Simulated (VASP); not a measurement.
Here is a VASP 6.6.1 calculation.

Contents of POSCAR:

```
Na2Sb
3.2864
    1.000011048564      0.000000000000      0.000000000000
    0.000000000000      1.000011048564      0.000000000000
    0.000000000000      0.000000000000      1.412494681110
Na Sb
2 1
Direct
    0.5000000000      0.0000000000      0.5000000000
    0.0000000000      0.5000000000      0.5000000000
    0.0000000000      0.0000000000      0.0000000000
```

Contents of INCAR.step1:

```
PREC     = Accurate       # precision mode
ENCUT    = 500            # plane-wave cutoff, eV
EDIFF    = 1E-5           # SCF threshold, eV
ISMEAR   = 0              # smearing method
SIGMA    = 0.01           # smearing width, eV
LREAL    = False          # projectors in reciprocal space
LASPH    = True           # aspherical terms in the spheres
NELM     = 100            # most SCF steps
ALGO     = Normal         # electronic algorithm
ISIF     = 2              # what is computed and relaxed
LWAVE    = True           # write WAVECAR
LMAXMIX  = 6              # l up to which the mixer works
NBANDS   = 4              # bands
GGA      = PE             # functional
```

File INCAR.step2:

```
PREC     = Accurate       # precision mode
ENCUT    = 500            # plane-wave cutoff, eV
EDIFF    = 1E-7           # SCF threshold, eV
ISMEAR   = 0              # smearing method
SIGMA    = 0.01           # smearing width, eV
LREAL    = False          # projectors in reciprocal space
LASPH    = True           # aspherical terms in the spheres
NELM     = 100            # most SCF steps
ALGO     = Normal         # electronic algorithm
ISIF     = 2              # what is computed and relaxed
LWAVE    = False          # write WAVECAR
LCHARG   = True           # write CHGCAR
METAGGA  = R2SCAN         # meta-GGA
LHFCALC  = True           # exact exchange
AEXX     = 0.25           # exact-exchange fraction
LMIXTAU  = True         
PRECFOCK = Normal       
IVDW     = 13             # dispersion correction
VDW_S6   = 1.0          
VDW_S8   = 0.8992       
VDW_A1   = 0.4778       
VDW_A2   = 5.8779       
LORBIT   = 11             # projections on sites
LELF     = True           # ELF
LVHAR    = True         
LMAXMIX  = 6              # l up to which the mixer works
NBANDS   = 4              # bands
ISTART   = 1
```

The input KPOINTS:

```
Automatic mesh
0
Gamma
  4 4 3
```

Potentials or basis: VASP PAW PBE potentials, release 64 (Na, Sb).

Command:

```console
$ cat potpaw_PBE.64/Na/POTCAR potpaw_PBE.64/Sb/POTCAR > POTCAR
$ cp INCAR.step1 INCAR
$ mpirun -np 1 vasp_std > vasp.out
$ cp INCAR.step2 INCAR
$ mpirun -np 1 vasp_std > vasp.out
```

(1) What does it give for the dispersion energy per atom?

(2) Estimate the pressure.

## Answers

(1) -0.087 eV.

(2) 30.6 GPa.

Caveat: the k mesh is coarse (spacing up to 0.48 Å⁻¹), so the values aren't converged, least of all with exact exchange; the pressure on the cell as given is tens of GPa; the PAW data sets were made with another functional, which shifts forces and pressure a little.

Timing: the VASP run behind this (3 atoms in its input) took 66 s of wall time on one MPI rank of Intel Xeon Platinum 8488C (Sapphire Rapids). The host was shared with other jobs, which can slow a run.
